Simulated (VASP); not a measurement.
Calculation: PBE GGA, VASP's PBE PAW potentials (set 64) (plane waves; VASP).

Input for VASP

**INCAR**
```
ALGO=Normal
EDIFF=1E-7
EDIFFG=-0.01
ENCUT=600
GGA=PE
IBRION=2
ISIF=3
ISMEAR=1
LASPH=.TRUE.
LCHARG=.FALSE.
LMAXMIX=6
LREAL=.FALSE.
LWAVE=.FALSE.
NELM=100
NSW=40
PREC=Accurate
PSTRESS=20
SIGMA=0.1
SYSTEM=TaC
```

File KPOINTS:
```
Regular mesh
0
Gamma
 14 14 14
```

### POSCAR
```
TaC
1.0
  0.0000000000   2.2392880874   2.2392880874
  2.2392880874   0.0000000000   2.2392880874
  2.2392880874   2.2392880874   0.0000000000
Ta C
1 1
direct
  0.0000000000   0.0000000000   0.0000000000
  0.5000000000   0.5000000000   0.5000000000
```

POTCAR, in this order: Ta_pv C (PBE.64 set). Program: vasp_std.

Unless said otherwise, spin-orbit coupling is left out, though it shifts the bands of the heavy elements here.

### Question
Estimate the energy per atom (σ→0), volume per atom, band gap (on the k-mesh).

### Answer

```json
{
 "energy per atom (σ→0)": "-11099 meV/atom",
 "band gap (on the k-mesh)": "none (metal, semimetal or under 0.01 eV)",
 "volume_per_atom": "11.16 Å³/atom"
}
```

### OSZICAR
```
...
DAV:   1    -0.222107185702E+02   -0.22019E-01   -0.45542E-01  2300   0.973E+00    0.132E+00
DAV:   2    -0.222004407739E+02    0.10278E-01   -0.15951E-02  2339   0.164E+00    0.484E-01
DAV:   3    -0.221979045734E+02    0.25362E-02   -0.50396E-03  2453   0.787E-01    0.779E-02
DAV:   4    -0.221977734067E+02    0.13117E-03   -0.41282E-04  2677   0.251E-01    0.637E-02
DAV:   5    -0.221977775210E+02   -0.41144E-05   -0.30015E-05  2654   0.573E-02    0.768E-03
DAV:   6    -0.221977773027E+02    0.21829E-06   -0.13193E-06  2561   0.118E-02    0.432E-03
DAV:   7    -0.221977773594E+02   -0.56685E-07   -0.27335E-08  1321   0.206E-03
   3 F= -.21919200E+02 E0= -.21919017E+02  d E =-.919837E-03
```

The compound is TaC in the rock salt structure. This run relaxes it under an external pressure of 2 GPa. F and E0 in the last line of OSZICAR therefore include the pressure-volume term (they are enthalpies), while the energy per atom in the answer leaves it out. Symmetry was kept, so distortions that lower it aren't found. The electron count is odd and the run is not spin-polarised, which forces a metal.
